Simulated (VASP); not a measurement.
A convergence study with VASP on rock-salt CoH (lowered to space group I4mm by shifting H off its octahedral site): a few settings are varied, all else stays as given below, so the limit is that of these other settings. The cell's lengths are 1 % over those of the tabulated start and one atom is moved, so it is off equilibrium.

```yaml
crystal:
  lattice:
    - [0.00000, 1.86139, 1.86139]
    - [1.86139, 0.00000, 1.86139]
    - [1.86139, 1.86139, 0.00000]
  atoms:
    - { symbol: Co, position: [0.00000, 0.00000, 0.00000] }
    - { symbol: H, position: [0.48372, 0.51628, 0.51628] }
```

All values below come from PBEsol GGA, VASP's PBE PAW potentials (set 64) (plane waves; VASP). The last row used: ADDGRID = .TRUE., 500 eV cut-off, 19×19×19 Γ-centred mesh, first-order Methfessel-Paxton smearing of 0.10 eV, potentials Co H.

```csv
setting,E (eV/atom),pressure (GPa),largest force (eV/Å),moment (μB),plane waves
"ADDGRID = unset, ENCUT = 200, PREC = Low",___,___,___,1.154,92
"ADDGRID = unset, ENCUT = 200, PREC = Normal",-5.3525,-108.33,0.140,1.154,92
"ADDGRID = .TRUE., ENCUT = 200, PREC = Normal",-5.3525,-108.34,0.140,1.154,92
"ADDGRID = unset, ENCUT = 200, PREC = Accurate",-5.3519,-108.54,0.140,1.155,92
"ADDGRID = .TRUE., ENCUT = 200, PREC = Accurate",-5.3519,-108.55,0.140,1.155,92
"ADDGRID = unset, ENCUT = 300, PREC = Low",-5.5641,-13.71,0.102,1.216,169
"ADDGRID = unset, ENCUT = 300, PREC = Normal",-5.5641,___,0.102,1.216,169
"ADDGRID = .TRUE., ENCUT = 300, PREC = Normal",-5.5642,-13.78,0.102,1.216,169
"ADDGRID = unset, ENCUT = 300, PREC = Accurate",-5.5642,-13.76,0.102,1.216,169
"ADDGRID = .TRUE., ENCUT = 300, PREC = Accurate",-5.5642,-13.76,0.102,1.216,169
"ADDGRID = unset, ENCUT = 400, PREC = Low",-5.5620,-13.02,0.098,1.216,259
"ADDGRID = unset, ENCUT = 400, PREC = Normal",-5.5620,-13.08,0.097,1.216,259
"ADDGRID = .TRUE., ENCUT = 400, PREC = Normal",-5.5620,-13.08,0.097,1.216,259
"ADDGRID = unset, ENCUT = 400, PREC = Accurate",-5.5620,-13.08,0.097,1.216,259
"ADDGRID = .TRUE., ENCUT = 400, PREC = Accurate",-5.5620,-13.08,0.097,1.216,259
"ADDGRID = unset, ENCUT = 500, PREC = Low",-5.5626,-12.14,0.099,1.215,335
"ADDGRID = unset, ENCUT = 500, PREC = Normal",-5.5626,-12.21,0.098,1.215,335
"ADDGRID = .TRUE., ENCUT = 500, PREC = Normal",-5.5626,-12.21,0.098,1.215,335
"ADDGRID = unset, ENCUT = 500, PREC = Accurate",-5.5626,-12.21,0.098,1.215,335
"ADDGRID = .TRUE., ENCUT = 500, PREC = Accurate",-5.5626,-12.21,0.098,1.215,335
```

Problem. Some entries are withheld; supply them.

Solution. 
- ADDGRID = unset, ENCUT = 300, PREC = Normal, pressure (GPa): -13.77
- ADDGRID = unset, ENCUT = 200, PREC = Low, E (eV/atom): -5.3527
- ADDGRID = unset, ENCUT = 200, PREC = Low, pressure (GPa): -108.30
- ADDGRID = unset, ENCUT = 200, PREC = Low, largest force (eV/Å): 0.141

The structure comes from a computed database's CoH entry; how it stands against other phases isn't given here. The cell was not relaxed at this level.
